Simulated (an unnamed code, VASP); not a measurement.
# Cross-check of GdSe (rocksalt prototype) between VASP and the unnamed code, part 2 of 2

Aim: how closely do two programs agree when they are given the same cell, functional and k mesh? The cell is invented: As first built, before any earlier steps moved the atoms or strained the cell (in the runner's words): rocksalt prototype, lattice guessed from radii. It may not be a known or stable phase. The cell is taken from a series of runs on this material, whose earlier steps may have relaxed, scaled, displaced or heated it; both programs get it as it stands.

VASP 6.6.1 and the unnamed code.

So far: The structure; VASP: relaxation of cell and atoms, PBE, DFT+U.

## Step 3: unnamed code: relaxation of cell and atoms, PBE, DFT+U

Level of this step: the unnamed code beside VASP: Kohn-Sham DFT, plane waves, PBE, DFT+U (unnamed code).

The unnamed code runs on its default PAW (the set named soft_2) files.

The same cell, functional, mesh and smearing now go to the unnamed code, which takes its cutoff from its data sets.

File input.yaml:

```yaml
crystal:
  lattice:
    - [0.0, 2.8615, 2.8615]
    - [2.8615, 0.0, 2.8615]
    - [2.8615, 2.8615, 0.0]
  atoms:
    - { symbol: Gd, position: [0.0, 0.0, 0.0], spin: 7.0 }
    - { symbol: Se, position: [0.5, 0.5, 0.5] }
magnetization:
  spin_polarized: true
kpoints:
  mp_grid: { grid: [7, 7, 7] }
hamiltonian:
  xc: pbe
  hubbard:
    sites: [{ species: Gd, l: f, u_eff: 6.0 }]
    projectors: ortho-atomic
scf:
  occupations: { method: fermi_dirac, width: 0.05 }
output: {}
relax:
  cell: {}
  max_steps: 40
```

The run is started by

```bash
$ dft run input.yaml --threads 4 --pin off --max-ram 8192MiB --backend cpu --events-out ev --progress --plain --runs-dir out
```

Numbers of over 12 decimals in the logs are rounded to 6 here.

The log of the run:

```text
Engine: dft, aarch64-unknown-linux-gnu
Pseudopotentials: kind: paw
Pseudopotential: Gd, paw, valence charge 18, recommended cutoff 420 eV (normal), Gd.paw
Pseudopotential: Se, paw, valence charge 16, recommended cutoff 420 eV (normal), Se.paw
Functional definition: PBE
  parameter kappa = 0.804
  parameter beta = 0.066725
  exchange = pbe_x(kappa = kappa, mu = beta*pi^2/3)
  correlation = pbe_c(beta = beta)
Crystal: 2 atoms, lattice volume = 46.861 Å³
Basis set: ecut = 420 eV, 941 PW (Γ), exchange–correlation on 60×60×60 points (8 copies of the dense FFT grid, shifted against one another)
Bands: 25, of which v1, the nominal top of the filled ones, is band 17 counted from 1 (16 counted from 0)
Symmetry: 48 space group operations
Space group: Fm-3m (ITA 225), of the structure as read, at distance tolerance 3.6e-5 Å
Magnetic group: BNS 225.116 (UNI 1618), of the structure as read, at distance tolerance 3.6e-5 Å
k-points: 20 of 343
Non-local potential: Gd, projectors of the file, l = 0: 3, l = 1: 2, l = 2: 2, l = 3: 3
Non-local potential: Se, projectors of the file, l = 0: 2, l = 1: 2, l = 2: 3, l = 3: 1
PAW form: soft (Blöchl's): semilocal exchange-correlation on the pseudo side does not see the compensation charge
PAW one-centre angular grid: Gd, 590 points (default); XC on 64 Gauss nodes
PAW one-centre angular grid: Se, 590 points (default); XC on 64 Gauss nodes
Initial density: superposition of atomic densities (chi_scale 0.1, normalization cell, long waves kept (reshape's long-wave potential 0.00 eV rms))
Starting moments: Σ|m| = 7 μB on 1 of 2 sites
Initial wavefunctions: pseudopotential atomic-orbital guess
Functional: x = pbe(κ = 0.804, μ = 0.219515), c = pbe(β = 0.066725)
SCF iter   1: F=—  HF=-14805.510469 eV  |F-HF|=—  |Δ(HF+E_count)|=         —  Δρ=4.61e-2 (↑4.61e-2 ↓3.19e-2)  dr2=4.08e0  dr2_m=1.54e-1  M=6.926 μB ∫|m|=7.032 μB  β_m=0.30  ethr=3.10e-3  ⟨swp⟩=5.7  Hψ=3951  notcnv=0
Mixer restart at iter 1: flushing history
preconditioner: auto → Kerker (q_TF=auto, 2.586 Å⁻¹)  [metal: Δε(μ)=0.035 eV  Ē_g=13.653 eV  σ=0.050 eV  W_gap=0.17  n_scr=14 (ndim 8)  ℏωp=25.4 eV  f_vac=0.000  D(μ)=3.32/eV (n_scr^D=26)]
spin=Collinear: Kerker preconditioning applied to the charge; magnetization (m = ρ↑ − ρ↓) channel mixes plain (no charge-response kernel on spin).
SCF iter   2: F=—  HF=-14804.727667 eV  |F-HF|=—  |Δ(HF+E_count)|=   7.83e-1  Δρ=3.01e-2 (↑3.01e-2 ↓2.58e-2)  dr2=1.68e0  dr2_m=1.06e-1  M=6.971 μB ∫|m|=7.067 μB  β_m=0.52  ethr=3.10e-3  ⟨swp⟩=3.6  Hψ=1996  notcnv=0  defer=10
SCF iter   3: F=—  HF=-14804.373171 eV  |F-HF|=—  |Δ(HF+E_count)|=   3.54e-1  Δρ=1.46e-2 (↑1.12e-2 ↓1.46e-2)  dr2=1.40e-1  dr2_m=4.12e-2  M=7.063 μB ∫|m|=7.152 μB  β_m=0.61  ethr=3.10e-3  ⟨swp⟩=2.9  Hψ=1806  notcnv=0  defer=10
SCF iter   4: F=—  HF=-14804.561333 eV  |F-HF|=—  |Δ(HF+E_count)|=   1.88e-1  Δρ=7.82e-3 (↑2.36e-3 ↓7.82e-3)  dr2=3.29e-2  dr2_m=5.15e-3  M=7.159 μB ∫|m|=7.244 μB  β_m=0.81  ethr=4.11e-4  ⟨swp⟩=6.0  Hψ=7772  notcnv=0  defer=6
automatic band count: the SCF goes on with 29 bands, as 25 were too few: the levels above may hold too much charge
SCF iter   5: F=—  HF=-14804.606628 eV  |F-HF|=—  |Δ(HF+E_count)|=   4.53e-2  Δρ=1.62e-3 (↑7.31e-4 ↓1.62e-3)  dr2=3.30e-3  dr2_m=1.89e-4  M=7.200 μB ∫|m|=7.291 μB  β_m=0.71  ethr=9.67e-5  ⟨swp⟩=2.0  Hψ=2530  notcnv=0  defer=113
SCF iter   6: F=—  HF=-14804.603395 eV  |F-HF|=—  |Δ(HF+E_count)|=   3.23e-3  Δρ=5.89e-4 (↑4.83e-4 ↓5.89e-4)  dr2=4.69e-4  dr2_m=1.91e-5  M=7.207 μB ∫|m|=7.300 μB  β_m=0.84  ethr=9.69e-6  ⟨swp⟩=2.0  Hψ=2190  notcnv=0  defer=113
SCF iter   7: F=—  HF=-14804.603469 eV  |F-HF|=—  |Δ(HF+E_count)|=   7.43e-5  Δρ=1.62e-4 (↑1.62e-4 ↓1.41e-4)  dr2=1.37e-5  dr2_m=5.80e-6  M=7.211 μB ∫|m|=7.306 μB  β_m=0.92  ethr=1.38e-6  ⟨swp⟩=2.0  Hψ=1635  notcnv=0  defer=113
SCF iter   8: F=—  HF=-14804.603487 eV  |F-HF|=—  |Δ(HF+E_count)|=   1.74e-5  Δρ=5.36e-5 (↑2.84e-5 ↓5.36e-5)  dr2=1.29e-6  dr2_m=2.72e-7  M=7.213 μB ∫|m|=7.308 μB  β_m=0.96  ethr=4.02e-8  ⟨swp⟩=2.1  Hψ=1826  notcnv=0  defer=113
SCF iter   9: F=—  HF=-14804.603488 eV  |F-HF|=—  |Δ(HF+E_count)|=   1.10e-6  Δρ=1.12e-5 (↑1.12e-5 ↓1.09e-5)  dr2=7.94e-8  dr2_m=3.00e-8  M=7.213 μB ∫|m|=7.309 μB  β_m=0.98  ethr=3.79e-9  ⟨swp⟩=2.0  Hψ=1647  notcnv=0  defer=113
[...]
SCF 1 converged in 10 iterations: F = -14804.603488 eV  dr2 = 1.24e-8
  greatest PAW one-centre occupation: 1.000 electrons in one spin orbital (limit 2), on the Se atom at site 1 (counted from 0), in its partial waves of l = 2
[...]
SCF 6 converged in 7 iterations: F = -14804.654517 eV  dr2 = 9.53e-12
relax step   6: F+E_penalty+E_count = -14804.65451686 eV  Δ(F+E_penalty+E_count) = -4.957e-4 eV  max|allowed force component| = 5.916e-30 eV/Å  Δτ_max = 0.0000 Å  P = +0.022 GPa  Ω = 49.956 Å³  stress off target by 2.19e-2 GPa  SCF on the basis re-selected at this cell (its energy is not comparable with the rows above)  (7 SCF iters)
[...]
E_vhub       = -20.836319  (the Hubbard potential's part of the band-sum identity)
  E_paw        = -8358.186162  (= ΣΔE_a)
  E_vpaw       = 118.693015  (= ΣTr[D̂ρ^β])
  E_aug_tail   = -0.000603  (compensation charges beyond the density's cutoff)
  E_ewald      = -4047.878306
  E_smearing   = -0.008649  (= −TS)
  E_closure    = -0.000000  (closes the sum)
  Σ components = -14804.654517   (vs F -14804.654517, Δ=0.00e0)
--- Forces (eV/Å), atoms counted from 1 ---
  atom   1  Gd    -0.00000000    -0.00000000     0.00000000
  atom   2  Se     0.00000000    -0.00000000    -0.00000000
  max |Σ_I F_I| component: 1.13e-29 eV/Å
--- Stress (GPa, compression-positive) ---
        0.021946       0.000000      -0.000000
        0.000000       0.021946      -0.000000
       -0.000000       0.000000       0.021946
  P = ⅓ Tr σ = 0.0219 GPa (0.219 kbar)
Occupation matrices written to <dir>
--- The result so far, ahead of a search for a lower minimum behind the relaxation; the run's own can be another ---
--- Relaxed structure (5 steps of the walk, 4 accepted, 1 SCFs on fresh bases) ---
  F+E_penalty+E_count = -14804.65451686 eV   max|allowed force component| = 5.916e-30 eV/Å   (the final SCF, on the basis selected at the relaxed cell)
  cell:  # Å, volume = 49.9557 Å³
    - [0, 2.923154, 2.923154]
    - [2.923154, 0, 2.923154]
    - [2.923154, 2.923154, 0]
  atoms:
    - { symbol: Gd, position: [0, 0, 0] }
    - { symbol: Se, position: [0.5, 0.5, 0.5] }
--- Search for a lower minimum behind the relaxation: the rows below count on from the relaxation's ---
[...]
Mixer restart at iter 1: flushing history
preconditioner: auto → Kerker (q_TF=auto, 2.559 Å⁻¹)  [metal: Δε(μ)=0.057 eV  Ē_g=15.598 eV  σ=0.050 eV  W_gap=0.26  n_scr=14 (ndim 8)  ℏωp=24.6 eV  f_vac=0.000  D(μ)=3.94/eV (n_scr^D=58)]
spin=Collinear: Kerker preconditioning applied to the charge; magnetization (m = ρ↑ − ρ↓) channel mixes plain (no charge-response kernel on spin).
SCF iter   2: F=—  HF=-14804.804424 eV  |F-HF|=—  |Δ(HF+E_count)|=   8.45e-1  Δρ=2.94e-2 (↑2.94e-2 ↓2.44e-2)  dr2=1.78e0  dr2_m=1.00e-1  M=6.974 μB ∫|m|=7.074 μB  β_m=0.51  ethr=3.10e-3  ⟨swp⟩=2.9  Hψ=1997  notcnv=0  defer=120
SCF iter   3: F=—  HF=-14804.395468 eV  |F-HF|=—  |Δ(HF+E_count)|=   4.09e-1  Δρ=1.42e-2 (↑1.11e-2 ↓1.42e-2)  dr2=1.53e-1  dr2_m=4.12e-2  M=7.056 μB ∫|m|=7.147 μB  β_m=0.60  ethr=3.10e-3  ⟨swp⟩=3.4  Hψ=1965  notcnv=0  defer=121
SCF iter   4: F=—  HF=-14804.577585 eV  |F-HF|=—  |Δ(HF+E_count)|=   1.82e-1  Δρ=9.39e-3 (↑2.48e-3 ↓9.39e-3)  dr2=4.56e-2  dr2_m=8.49e-3  M=7.173 μB ∫|m|=7.256 μB  β_m=0.80  ethr=4.50e-4  ⟨swp⟩=3.1  Hψ=2502  notcnv=0  defer=109
SCF iter   5: F=—  HF=-14804.660366 eV  |F-HF|=—  |Δ(HF+E_count)|=   8.28e-2  Δρ=1.18e-3 (↑1.04e-3 ↓1.18e-3)  dr2=3.34e-3  dr2_m=7.74e-5  M=7.238 μB ∫|m|=7.330 μB  β_m=0.69  ethr=1.34e-4  ⟨swp⟩=2.6  Hψ=2368  notcnv=0  defer=109
SCF iter   6: F=—  HF=-14804.653284 eV  |F-HF|=—  |Δ(HF+E_count)|=   7.08e-3  Δρ=5.25e-4 (↑5.25e-4 ↓4.95e-4)  dr2=2.67e-4  dr2_m=3.23e-5  M=7.242 μB ∫|m|=7.336 μB  β_m=0.79  ethr=9.82e-6  ⟨swp⟩=2.4  Hψ=2380  notcnv=0  defer=109
SCF iter   7: F=—  HF=-14804.654450 eV  |F-HF|=—  |Δ(HF+E_count)|=   1.17e-3  Δρ=3.93e-4 (↑1.58e-4 ↓3.93e-4)  dr2=9.95e-5  dr2_m=2.35e-5  M=7.241 μB ∫|m|=7.336 μB  β_m=0.85  ethr=7.87e-7  ⟨swp⟩=2.0  Hψ=1836  notcnv=0  defer=109
SCF iter   8: F=—  HF=-14804.654513 eV  |F-HF|=—  |Δ(HF+E_count)|=   6.32e-5  Δρ=5.71e-5 (↑5.71e-5 ↓5.26e-5)  dr2=2.86e-6  dr2_m=6.31e-7  M=7.244 μB ∫|m|=7.340 μB  β_m=0.93  ethr=2.93e-7  ⟨swp⟩=2.1  Hψ=1687  notcnv=0  defer=109
SCF iter   9: F=—  HF=-14804.654516 eV  |F-HF|=—  |Δ(HF+E_count)|=   3.15e-6  Δρ=1.29e-5 (↑1.22e-5 ↓1.29e-5)  dr2=1.56e-7  dr2_m=3.65e-8  M=7.245 μB ∫|m|=7.341 μB  β_m=0.96  ethr=8.41e-9  ⟨swp⟩=2.2  Hψ=1750  notcnv=0  defer=109
SCF iter  10: F=-14804.654517 eV  HF=-14804.654517 eV  |F-HF|=2.75e-9  |Δ(HF+E_count)|=   3.85e-7  Δρ=3.18e-6 (↑3.18e-6 ↓2.33e-6)  dr2=1.09e-8  dr2_m=1.41e-9  M=7.245 μB ∫|m|=7.342 μB  ethr=2.94e-10  ⟨swp⟩=1.7  Hψ=3181  notcnv=0
SCF 1 converged in 10 iterations: F = -14804.654517 eV  dr2 = 1.09e-8
SCF converged after 7 iterations
Magnetization: 7.2451 μB (20.6225 up, 13.3775 down)
Absolute magnetization: 7.3379 μB (∫|ρ↑−ρ↓|, with the PAW one-centre terms)
Spin contamination: 0.0102 ħ² per cell (⟨S²⟩ above its minimum at these occupations)
Per-site moments (μB) at R_I (Å): [(7.094889, 1.205801), (-0.044522, 1.205801)]
Free energy (F): -14804.654517 eV
Harris-Foulkes:  -14804.654517 eV  (|F-HF|=1.82e-12)
Internal energy: -14804.645868 eV  (E = F + TS)
E sigma→0 (E₀):  -14804.650193 eV
Entropy (-TS):   -0.008649 eV (-4.324 meV/atom)
Fermi energy:    14.000611 eV
--- Per-component energies (eV) ---
  E_band       = -364.147056
  E_kinetic    = 526.273981
  E_local      = -4224.105546  (includes V_loc(G=0)·N_el)
  E_nonlocal   = -311.795957
  E_hartree    = 1951.348220
  E_xc         = -340.424708
  E_vxc        = -355.072182  (∫ρ·V_xc dr)
  E_hubbard    = 0.123213  (on-site DFT+U / exact-exchange correction)
  E_vhub       = -20.836319  (the Hubbard potential's part of the band-sum identity)
  E_paw        = -8358.186162  (= ΣΔE_a)
  E_vpaw       = 118.693015  (= ΣTr[D̂ρ^β])
  E_aug_tail   = -0.000603  (compensation charges beyond the density's cutoff)
  E_ewald      = -4047.878306
  E_smearing   = -0.008649  (= −TS)
  E_closure    = -0.000000  (closes the sum)
  Σ components = -14804.654517   (vs F -14804.654517, Δ=0.00e0)
--- Forces (eV/Å), atoms counted from 1 ---
  atom   1  Gd    -0.00000000    -0.00000000     0.00000000
  atom   2  Se     0.00000000    -0.00000000    -0.00000000
  max |Σ_I F_I| component: 1.13e-29 eV/Å
--- Stress (GPa, compression-positive) ---
        0.021946       0.000000      -0.000000
        0.000000       0.021946      -0.000000
       -0.000000       0.000000       0.021946
  P = ⅓ Tr σ = 0.0219 GPa (0.219 kbar)
--- Relaxed structure (5 steps of the walk, 4 accepted, 1 SCFs on fresh bases) ---
  F+E_penalty+E_count = -14804.65451686 eV   max|allowed force component| = 5.916e-30 eV/Å   (the final SCF, on the basis selected at the relaxed cell)
  cell:  # Å, volume = 49.9557 Å³
    - [0, 2.923154, 2.923154]
    - [2.923154, 0, 2.923154]
    - [2.923154, 2.923154, 0]
  atoms:
    - { symbol: Gd, position: [0, 0, 0] }
    - { symbol: Se, position: [0.5, 0.5, 0.5] }
```

Wall time 7.5 s (4 threads of Arm Neoverse V2, shared host); peak memory 0.41 GiB.

## Step 4: Side by side

Known differences besides the potentials themselves: U acts on the PAW sphere in VASP and on atomic orbitals in the unnamed code, so only states and trends compare; the data sets hold 34 valence electrons in the unnamed code (on its default PAW (the set named soft_2) files) and 24 in VASP; the cutoff is 420 eV in the unnamed code and 600 eV in VASP; the unnamed code adds a Pulay correction to the stress that steers its cell, VASP none; site moments are counted in spheres of each program's own size. Total energies have different zeros and are not compared.

The two programs side by side:

| quantity | unnamed code | VASP | difference |
| --- | --- | --- | --- |
| volume (Å³) | 49.96 | 50.03 | -0.14 % |
| edge a after relaxation, in the typed setting (Å) | 4.134 | 4.136 | -0.05 % |
| total moment (μB) | 7.25 | 1.06 | +6.18 |
| moment on Gd1 (μB) | 7.09 | 1.04 | +6.06 |

The two runs ended with unlike total or site moments, perhaps in different magnetic states; the other differences may follow from that, so they don't measure the programs' precision.

## Step 5: Results

```yaml
difference_in_total_moment_relaxation_of_cell_and_atoms_pbe_dft_u: 6.2 μB
```

**Reading.** The difference in total moment is 6.2 μB (relaxation of cell and atoms, PBE, DFT+U). The data sets hold unlike numbers of valence electrons (34 in the unnamed code and 24 in VASP), so part of the differences may come from the potentials. The relaxation of cell and atoms, PBE, DFT+U pair compares unlike magnetic states, so its differences don't measure the programs. The runs of the relaxation of cell and atoms, PBE, DFT+U pair ended with unlike moments, so it says little about numerical agreement. What causes the difference of the relaxation of cell and atoms, PBE, DFT+U pair stays open here. How closely two codes agree says nothing of how well the functional describes the real material.

[Lines on the potential files, build, host, timing and source positions are cut from VASP's logs without a mark.]

[Logs are printed without paths, hosts, clocks, repeated set-up lines and the standing remarks that a program may print on its own settings, such as how far it seeks lower states.]

[Hosts, paths, dates, database ids (printed as entryN), source tags and the programs' standing remarks are cut or masked in the printed files.]

[VASP runs that did not converge can be left out without a line of their own.]
